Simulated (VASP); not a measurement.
Level of theory: PBEsol GGA, VASP's PBE PAW potentials (set 64) (plane waves; VASP). For the first row: Settings: 400 eV cut-off, 5×5×5 Γ-centred mesh, tetrahedra with Blöchl corrections, potentials Ge_d Se.

```json
[
 {"system": "GeSe₂ (hypothetical, relaxed from the pyrite structure, space group Pa-3)", "energy (eV/atom)": "-4.2978"},
 {"system": "Ge (diamond)", "energy (eV/atom)": "-4.9367"},
 {"system": "Se (trig)", "energy (eV/atom)": "-3.8532"}
]
```

The references are the elements' solids at the same level; no temperature or zero-point terms are added.    Without a dispersion term in the relaxation, distances and binding between the weakly bound layers, chains or molecules are unreliable, and so is what depends on them.

**Question.** What is the formation energy per atom of GeSe2 in this hypothetical pyrite-type structure (the real compound is layered and monoclinic)?

**Answer.** The references average (4×(-4.9367) + 8×(-3.8532))/12 = -4.2144 eV, so the formation energy is -4.2978 − (-4.2144) = -0.083 eV/atom.
